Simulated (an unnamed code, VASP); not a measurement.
# TaC (TaC strained to the junction's net) in two plane-wave programs

Aim: how closely do two programs agree when they are given the same cell, functional and k mesh? The cell is generated by rule, not measured, and may not be a known phase. The structure shown is the end of the unnamed-code relaxation below.

Method: plane waves, with VASP 6.6.1 beside it; PBE with D3(BJ), in the unnamed code.

**1. The starting structure**

Symmetry: R-3m, No. 166, trigonal system. Conventional cell: a = 3.253 Å, b = 3.253 Å, c = 7.511 Å, α = 90.00°, β = 90.00°, γ = 120.00°. Ta has 6 C at 2.26 Å nearest. Nearest to C lie 6 Ta at 2.26 Å. Farther neighbours are not listed.

**2. The unnamed code: relaxation, PBE with D3(BJ)**

The unnamed code runs on its default PAW (the set named soft_2) files.

This run makes the geometry at which the two programs are then compared.

Input file input.yaml:

```yaml
crystal:
  lattice:
    - [3.253, 0.0, 0.0]
    - [-1.6265, 2.8171806385, 0.0]
    - [0.0, 0.0, 7.6135658572]
  atoms:
    - { symbol: Ta, position: [0.0, 0.0, 0.0] }
    - { symbol: C, position: [0.3333333333, 0.6666666667, 0.1666666667] }
    - { symbol: Ta, position: [0.6666666667, 0.3333333333, 0.3333333333] }
    - { symbol: C, position: [0.0, 0.0, 0.5] }
    - { symbol: Ta, position: [0.3333333333, 0.6666666667, 0.6666666667] }
    - { symbol: C, position: [0.6666666667, 0.3333333333, 0.8333333333] }
kpoints:
  mp_grid: { grid: [12, 12, 4] }
scf:
  occupations: { method: fermi_dirac, width: 0.1 }
  max_iter: 150
hamiltonian:
  xc: pbe
  dispersion: d3bj
relax:
  f_tol: 0.01
  max_steps: 40
  cell: { fix: [a, b, angles] }
```

Command:

```
> dft run input.yaml --threads 4 --pin off --max-ram 12288MiB --backend cpu --events-out ev --progress --plain --runs-dir out
```

Numbers of over 12 decimals in the logs are rounded to 6 here.

What it wrote:

```text
Engine: dft, aarch64-unknown-linux-gnu
Pseudopotentials: kind: paw
Pseudopotential: Ta, paw, valence charge 13, recommended cutoff 420 eV (normal), Ta.paw
Pseudopotential: C, paw, valence charge 4, recommended cutoff 420 eV (normal), C.paw
Functional definition: PBE
  parameter kappa = 0.804
  parameter beta = 0.066725
  exchange = pbe_x(kappa = kappa, mu = beta*pi^2/3)
  correlation = pbe_c(beta = beta)
Crystal: 6 atoms, lattice volume = 69.773 Å³
Basis set: ecut = 420 eV, 1369 PW (Γ), exchange–correlation on 48×48×108 points (8 copies of the dense FFT grid, shifted against one another)
Bands: 32, of which v1, the nominal top of the filled ones, is band 26 counted from 1 (25 counted from 0)
Symmetry: 36 space group operations
Space group: R-3m (ITA 166), of the structure as read, at distance tolerance 4.1e-5 Å
k-points: 69 of 576
Non-local potential: Ta, projectors of the file, l = 0: 3, l = 1: 2, l = 2: 2, l = 3: 1
Non-local potential: C, projectors of the file, l = 0: 2, l = 1: 2, l = 2: 1
PAW form: soft (Blöchl's): semilocal exchange-correlation on the pseudo side does not see the compensation charge
PAW one-centre angular grid: Ta, 590 points (default); XC on 64 Gauss nodes
PAW one-centre angular grid: C, 110 points (default); XC on 64 Gauss nodes
Initial density: superposition of atomic densities (neutral atoms: chi_scale 0, normalization atom), corrected by the library's trained network
Initial wavefunctions: pseudopotential atomic-orbital guess
Functional: x = pbe(κ = 0.804, μ = 0.219515), c = pbe(β = 0.066725)
SCF iter   1: F=—  HF=-30555.619883 eV  |F-HF|=—  |Δ(HF+E_count)|=         —  Δρ=2.55e-3  dr2=4.87e-3  ethr=1.77e-3  ⟨swp⟩=5.2  Hψ=8964  notcnv=0
preconditioner: auto → Kerker (q_TF=auto, 2.589 Å⁻¹)  [metal: Δε(μ)=0.011 eV  Ē_g=8.047 eV  σ=0.100 eV  W_gap=0.03  n_scr=24 (ndim 8)  ℏωp=23.1 eV  f_vac=0.000  D(μ)=1.90/eV (n_scr^D=4)]
SCF iter   2: F=—  HF=-30555.618793 eV  |F-HF|=—  |Δ(HF+E_count)|=   1.09e-3  Δρ=1.09e-3  dr2=5.00e-4  ethr=9.55e-6  ⟨swp⟩=2.1  Hψ=3939  notcnv=0
SCF iter   3: F=—  HF=-30555.618973 eV  |F-HF|=—  |Δ(HF+E_count)|=   1.80e-4  Δρ=4.26e-4  dr2=5.75e-5  ethr=9.80e-7  ⟨swp⟩=2.0  Hψ=3038  notcnv=0
SCF iter   4: F=—  HF=-30555.619042 eV  |F-HF|=—  |Δ(HF+E_count)|=   6.90e-5  Δρ=5.59e-5  dr2=2.09e-6  ethr=1.13e-7  ⟨swp⟩=2.3  Hψ=3027  notcnv=0
SCF iter   5: F=—  HF=-30555.619042 eV  |F-HF|=—  |Δ(HF+E_count)|=   3.40e-7  Δρ=1.63e-5  dr2=1.14e-7  ethr=4.09e-9  ⟨swp⟩=2.0  Hψ=3096  notcnv=0
SCF iter   6: F=-30555.619042 eV  HF=-30555.619042 eV  |F-HF|=4.11e-9  |Δ(HF+E_count)|=   1.78e-9  Δρ=3.99e-6  dr2=7.65e-9  ethr=1.96e-10  ⟨swp⟩=3.9  Hψ=6466  notcnv=0
SCF 1 converged in 6 iterations: F = -30555.619042 eV  dr2 = 7.65e-9
  greatest PAW one-centre occupation: 0.999 electrons in one spin orbital (limit 2), on the Ta atom at site 4 (counted from 0), in its partial waves of l = 0
relax step   1: F+E_penalty+E_count = -30555.61904217 eV  Δ(F+E_penalty+E_count) = +0.000e0 eV  max|allowed force component| = 3.783e-26 eV/Å  Δτ_max = 0.0000 Å  P = -17.215 GPa  Ω = 69.773 Å³  fix = [a, b, alpha, beta, gamma]  reactions: a -22.328, b -22.328 GPa  (6 SCF iters, dr2 threshold 1.00e-7 eV, accepted)
[...]
relax step   2: F+E_penalty+E_count = -30555.60434653 eV  Δ(F+E_penalty+E_count) = +1.470e-2 eV  max|allowed force component| = 7.346e-27 eV/Å  Δτ_max = 0.0000 Å  P = -7.798 GPa  Ω = 67.552 Å³  energy of the carried Pulay correction = +3.926e-3 eV  fix = [a, b, alpha, beta, gamma]  (5 SCF iters, dr2 threshold 6.00e-7 eV, rejected (line search))
[...]
relax step   3: F+E_penalty+E_count = -30555.64136521 eV  Δ(F+E_penalty+E_count) = -2.232e-2 eV  max|allowed force component| = 4.494e-28 eV/Å  Δτ_max = 0.0000 Å  P = -13.532 GPa  Ω = 68.858 Å³  energy of the carried Pulay correction = +1.603e-3 eV  fix = [a, b, alpha, beta, gamma]  reactions: a -20.187, b -20.187 GPa  (7 SCF iters, accepted)
[...]
relax step   4: F+E_penalty+E_count = -30555.64143752 eV  Δ(F+E_penalty+E_count) = -7.232e-5 eV  max|allowed force component| = 1.411e-26 eV/Å  Δτ_max = 0.0000 Å  P = -13.408 GPa  Ω = 68.829 Å³  energy of the carried Pulay correction = +1.655e-3 eV  fix = [a, b, alpha, beta, gamma]  reactions: a -20.114, b -20.114 GPa  (3 SCF iters, dr2 threshold 1.21e-7 eV, accepted)
[...]
relax step   5: F+E_penalty+E_count = -30555.63995361 eV  Δ(F+E_penalty+E_count) = +1.484e-3 eV  max|allowed force component| = 1.644e-27 eV/Å  Δτ_max = 0.0000 Å  P = -13.434 GPa  Ω = 68.829 Å³  fix = [a, b, alpha, beta, gamma]  reactions: a -20.127, b -20.127 GPa  stress off target by 4.82e-2 GPa on what of the cell is left free  SCF on the basis re-selected at this cell (its energy is not comparable with the rows above)  (5 SCF iters)
basis re-selected at this cell: Δ(F+E_penalty+E_count) = +1.484e-3 eV, ΔP = -0.026 GPa vs the last step (what re-selecting the basis moved, of the pressure what is left beyond the Pulay correction that the steps carried, after the strain that the cell walked since its last selection, with what the two solves' SCF thresholds leave and, on support functions, any second-order correction that the steps lacked; it is no m [...]
SCF converged after 5 iterations
Free energy (F): -30555.639954 eV
Harris-Foulkes:  -30555.639954 eV  (|F-HF|=0.00e0)
Internal energy: -30555.575986 eV  (E = F + TS)
E sigma→0 (E₀):  -30555.607970 eV
Entropy (-TS):   -0.063968 eV (-10.661 meV/atom)
Fermi energy:    19.221995 eV
--- Per-component energies (eV) ---
  E_band       = -231.076584
  E_kinetic    = 1363.257030
  E_local      = -1726.089232  (includes V_loc(G=0)·N_el)
  E_nonlocal   = 121.389464
  E_hartree    = 581.541544
  E_xc         = -801.951741
  E_vxc        = -794.134250  (∫ρ·V_xc dr)
  E_paw        = -25486.721680  (= ΣΔE_a)
  E_vpaw       = -358.583275  (= ΣTr[D̂ρ^β])
  E_aug_tail   = 0.000593  (compensation charges beyond the density's cutoff)
  E_ewald      = -4604.347205
  E_disp       = -2.654760  (pairwise vdW)
  E_smearing   = -0.063968  (= −TS)
  E_closure    = -0.000000  (closes the sum)
  Σ components = -30555.639954   (vs F -30555.639954, Δ=0.00e0)
--- Forces (eV/Å), atoms counted from 1 ---
  atom   1  Ta     0.00000000     0.00000000     0.00000000
  atom   2  C      0.00000000     0.00000000     0.00000000
  atom   3  Ta     0.00000000    -0.00000000    -0.00000000
  atom   4  C      0.00000000     0.00000000     0.00000000
  atom   5  Ta     0.00000000     0.00000000     0.00000000
  atom   6  C     -0.00000000     0.00000000    -0.00000000
  max |Σ_I F_I| component: 2.30e-27 eV/Å
--- Stress (GPa, compression-positive) ---
      -20.127217       0.000000      -0.000000
       -0.000000     -20.127217      -0.000000
        0.000000       0.000000      -0.048180
  P = ⅓ Tr σ = -13.4342 GPa (-134.342 kbar)
--- Relaxed structure (4 steps of the walk, 3 accepted, 1 SCFs on fresh bases) ---
  F+E_penalty+E_count = -30555.63995361 eV   max|allowed force component| = 1.644e-27 eV/Å   (the final SCF, on the basis selected at the relaxed cell)
  cell:  # Å, volume = 68.8285 Å³
    - [3.253000, 0, 0]
    - [-1.626500, 2.817181, 0]
    - [0, 0, 7.510513]
  atoms:
    - { symbol: Ta, position: [0, 0, 0] }
    - { symbol: C, position: [0.333333, 0.666667, 0.166667] }
    - { symbol: Ta, position: [0.666667, 0.333333, 0.333333] }
    - { symbol: C, position: [0, 0, 0.500000] }
    - { symbol: Ta, position: [0.333333, 0.666667, 0.666667] }
    - { symbol: C, position: [0.666667, 0.333333, 0.833333] }
```

Wall time 7.7 s (4 threads of Arm Neoverse V2, shared host); peak memory 0.46 GiB.

In the SCF lines HF is the Harris–Foulkes energy and dr2 the Hartree energy of the density residual, in eV; the loop may stop once dr2 is under the threshold and the program's other checks hold. Hψ counts applications of the Hamiltonian.

**3. VASP: single point, PBE with D3(BJ)**

The same cell, functional, mesh and smearing now go to VASP, with its own data sets.

Lines of VASP's logs that name or quote its potential files are left out.

Input file INCAR:

```
SYSTEM = TaC
PREC = Accurate
ENCUT = 600
EDIFF = 1E-06
NELM = 120
ISMEAR = -1
SIGMA = 0.1
LREAL = .FALSE.
ALGO = Normal
GGA = PE
IVDW = 12
NBANDS = 28
LASPH = .TRUE.
LORBIT = 11
LWAVE = .FALSE.
LCHARG = .FALSE.
ISIF = 2
GGA_COMPAT = .FALSE.
KPAR = 2
```

Input file POSCAR:

```
TaC
1.0
    3.2530000000      0.0000000000      0.0000000000
   -1.6265000000      2.8171806385      0.0000000000
    0.0000000000      0.0000000000      7.5105128527
Ta C
3 3
Direct
    0.0000000000      0.0000000000      0.0000000000
    0.6666666667      0.3333333333      0.3333333333
    0.3333333333      0.6666666667      0.6666666667
    0.3333333333      0.6666666667      0.1666666667
    0.0000000000      0.0000000000      0.5000000000
    0.6666666667      0.3333333333      0.8333333333
```

Input file KPOINTS:

```
Automatic mesh
0
Gamma
12 12 4
0 0 0
```

PAW data sets: Ta_pv and C (PBE family, release 64).

Command:

```
> mpirun -np 2 vasp_std
```

What it wrote:

```text
[banner, memory and clock lines left out]
running    2 mpi-ranks, on    1 nodes
 distrk:  each k-point on    1 cores,    2 groups
 distr:  one band on    1 cores,    1 groups

 POSCAR found type information on POSCAR TaC
 POSCAR found :  2 types and       6 ions
 LDA part: xc-table for (Slater+PW92), standard interpolation
 POSCAR, INCAR and KPOINTS ok, starting setup
 FFT: planning ... GRIDC
 FFT: planning ... GRID_SOFT
 FFT: planning ... GRID
 WAVECAR not read
 entering main loop
       N       E                     dE             d eps       ncg     rms          rms(c)
DAV:   1     0.406037732746E+03    0.40604E+03   -0.26433E+04  3864   0.182E+03
DAV:   2    -0.530088383005E+02   -0.45905E+03   -0.44848E+03  4408   0.485E+02
DAV:   3    -0.764803451739E+02   -0.23472E+02   -0.22868E+02  4996   0.949E+01
DAV:   4    -0.769215863751E+02   -0.44124E+00   -0.43635E+00  4916   0.121E+01
DAV:   5    -0.769300218329E+02   -0.84355E-02   -0.83882E-02  5036   0.142E+00    0.396E+01
DAV:   6    -0.666523068491E+02    0.10278E+02   -0.61618E+01  4532   0.377E+01    0.157E+01
DAV:   7    -0.664935881983E+02    0.15872E+00   -0.20306E+00  4600   0.763E+00    0.767E+00
DAV:   8    -0.664507121106E+02    0.42876E-01   -0.15802E-01  4584   0.248E+00    0.627E-01
DAV:   9    -0.664469216358E+02    0.37905E-02   -0.46315E-02  5444   0.868E-01    0.247E-01
DAV:  10    -0.664462797534E+02    0.64188E-03   -0.10157E-02  4820   0.591E-01    0.939E-02
DAV:  11    -0.664461474146E+02    0.13234E-03   -0.45002E-04  5044   0.132E-01    0.317E-02
DAV:  12    -0.664461292729E+02    0.18142E-04   -0.19205E-04  4988   0.743E-02    0.147E-02
DAV:  13    -0.664461270649E+02    0.22080E-05   -0.10139E-05  4588   0.184E-02    0.342E-03
DAV:  14    -0.664461269852E+02    0.79695E-07   -0.28631E-07  2696   0.409E-03
   1 F= -.69100062E+02 E0= -.69068053E+02  d E =-.640179E-01
```

Parts of OUTCAR (step 3):

```text
ion  position               nearest neighbor table
   1  0.000  0.000  0.000-   4 2.26   6 2.26   4 2.26   6 2.26   6 2.26   4 2.26   2 3.13   3 3.13
                             3 3.13   2 3.13   3 3.13   2 3.13
   2  0.667  0.333  0.333-   4 2.26   4 2.26   5 2.26   4 2.26   5 2.26   5 2.26   1 3.13   1 3.13
                             1 3.13   3 3.13   3 3.13   3 3.13
   3  0.333  0.667  0.667-   6 2.26   6 2.26   5 2.26   6 2.26   5 2.26   5 2.26   1 3.13   1 3.13
                             1 3.13   2 3.13   2 3.13   2 3.13
   4  0.333  0.667  0.167-   2 2.26   2 2.26   1 2.26   2 2.26   1 2.26   1 2.26
   5  0.000  0.000  0.500-   2 2.26   3 2.26   3 2.26   2 2.26   2 2.26   3 2.26
   6  0.667  0.333  0.833-   3 2.26   3 2.26   1 2.26   3 2.26   1 2.26   1 2.26

  LATTYP: Found a hexagonal cell.
 ALAT       =     3.2530000000
 C/A-ratio  =     2.3087958354

 Subroutine GETGRP returns: Found 12 space group operations
 (whereof 12 operations were pure point group operations)

The static configuration has the point symmetry D_3d.

 Found     69 irreducible k-points:

   k-points           NKPTS =     69   k-points in BZ     NKDIM =     69   number of bands    NBANDS=     28

   dimension x,y,z NGX =    28 NGY =   28 NGZ =   60
   dimension x,y,z NGXF=    56 NGYF=   56 NGZF=  120

   ENCUT  =  600.0 eV  44.10 Ry    6.64 a.u.   6.50  6.50 15.00*2*pi/ulx,y,z

   NELECT =      45.0000    total number of electrons

 k-points in reciprocal lattice and weights: Automatic mesh
   0.00000000  0.00000000  0.00000000       0.002
   0.08333333  0.00000000  0.00000000       0.010
   0.16666667  0.00000000  0.00000000       0.010
   0.25000000 -0.00000000  0.00000000       0.010
   0.33333333 -0.00000000  0.00000000       0.010
   0.41666667 -0.00000000  0.00000000       0.010
   0.50000000 -0.00000000  0.00000000       0.005
   0.08333333  0.08333333  0.00000000       0.010
   0.16666667  0.08333333  0.00000000       0.021
[...]
0.33333333  0.25000000  0.50000000       0.021
   0.33333333  0.33333333  0.50000000       0.003

 average (electrostatic) potential at core
       1 -35.7639       2 -35.7639       3 -35.7639       4 -47.0815       5 -47.0815
       6 -47.0815

 E-fermi :   8.0135

 k-point     1 :       0.0000    0.0000    0.0000
  band No.  band energies     occupation
    ...
     20       6.4425      2.00000
     21       7.2980      1.99844
     22       7.4416      1.99345
     23       7.4416      1.99345
     24       7.8620      1.63949
     25       8.6890      0.00233
     26       8.6890      0.00233
     27       9.3883      0.00000
     28       9.3891      0.00000

 k-point     2 :       0.0833    0.0000    0.0000
  band No.  band energies     occupation
    ...
     19       5.7537      2.00000
     20       6.0197      2.00000
     21       6.4507      2.00000
     22       7.3097      1.99824
     23       7.5345      1.98351
     24       8.1669      0.35466
     25       8.3109      0.09717
     26       8.9369      0.00020
     27       9.2053      0.00001
     28       9.3171      0.00000

 k-point     3 :       0.1667    0.0000    0.0000
  band No.  band energies     occupation
    ...
     20       5.2415      2.00000
     21       5.2934      2.00000
     22       7.3620      1.99704
     23       7.4124      1.99511
     24       7.9697      1.21519
     25       8.7588      0.00116
     26       8.8914      0.00031
     27       9.7416      0.00000
     28      10.5228      0.00000

 Edisp (eV)   -2.65393

  Total      -8.40927    -8.40927     0.18558     0.00000    -0.00000     0.00000
  in kB    -195.74947  -195.74947     4.31987     0.00000    -0.00000     0.00000
  external pressure =     -129.06 kB  Pullay stress =        0.00 kB

  energy-cutoff  :      600.00
  volume of cell :       68.83
      direct lattice vectors                 reciprocal lattice vectors
     3.253000000  0.000000000  0.000000000     0.307408546  0.177482407  0.000000000
    -1.626500000  2.817180639  0.000000000     0.000000000  0.354964814  0.000000000
     0.000000000  0.000000000  7.510512853     0.000000000  0.000000000  0.133146700

 POSITION                                       TOTAL-FORCE (eV/Angst)
 -----------------------------------------------------------------------------------
      0.00000      0.00000      0.00000         0.000000      0.000000     -0.000000
      1.62650      0.93906      2.50350        -0.000000     -0.000000      0.000000
     -0.00000      1.87812      5.00701         0.000000      0.000000     -0.000000
     -0.00000      1.87812      1.25175        -0.000000      0.000000     -0.000000
      0.00000      0.00000      3.75526         0.000000      0.000000     -0.000000
      1.62650      0.93906      6.25876         0.000000     -0.000000     -0.000000
 -----------------------------------------------------------------------------------
    total drift:                               -0.000000      0.000000      0.000000

  FREE ENERGIE OF THE ION-ELECTRON SYSTEM (eV)
  ---------------------------------------------------
  free  energy   TOTEN  =       -69.1000618999 eV

  energy  without entropy=      -69.0360439721  energy(sigma->0) =      -69.06805294

 total charge
# of ion       s       p       d       tot
------------------------------------------
    1        0.293   6.251   2.336   8.880
    2        0.293   6.251   2.336   8.880
    3        0.293   6.251   2.336   8.880
    4        0.859   1.557   0.000   2.416
    5        0.859   1.557   0.000   2.416
    6        0.859   1.557   0.000   2.416
--------------------------------------------------
tot          3.457  23.422   7.007  33.886

[... 3 further parts left out ...]
```

Dispersion corrections of this kind ignore metallic screening and tend to overbind metals.

**4. Side by side**

Known differences besides the potentials themselves: the data sets hold 51 valence electrons in the unnamed code (on its default PAW (the set named soft_2) files) and 45 in VASP; the cutoff is 420 eV in the unnamed code and 600 eV in VASP; the unnamed code's pressure holds a Pulay correction, VASP's none. Total energies have different zeros and are not compared.

Both answers:

```
      quantity  unnamed   VASP  difference
pressure (GPa)  -13.43  -12.91       -0.53
```

**5. Outcome**

- difference in pressure (single point, PBE with D3(BJ)): -0.53 GPa

The difference in pressure is -0.53 GPa (single point, PBE with D3(BJ)), within the 1 GPa picked in this series as the mark of a large difference. The data sets hold unlike numbers of valence electrons (51 in the unnamed code and 45 in VASP), so part of the differences may come from the potentials. Such differences can come from data sets, numerical settings and the points named under the comparisons, not from the functional's error against experiment.

[Lines on the potential files, build, host, timing and source positions are cut from VASP's logs without a mark.]

[Logs are printed without paths, hosts, clocks, repeated set-up lines and the standing remarks that a program may print on its own settings, such as how far it seeks lower states.]

[Hosts, paths, dates, database ids (printed as entryN), source tags and the programs' standing remarks are cut or masked in the printed files.]

[VASP runs that did not converge can be left out without a line of their own.]
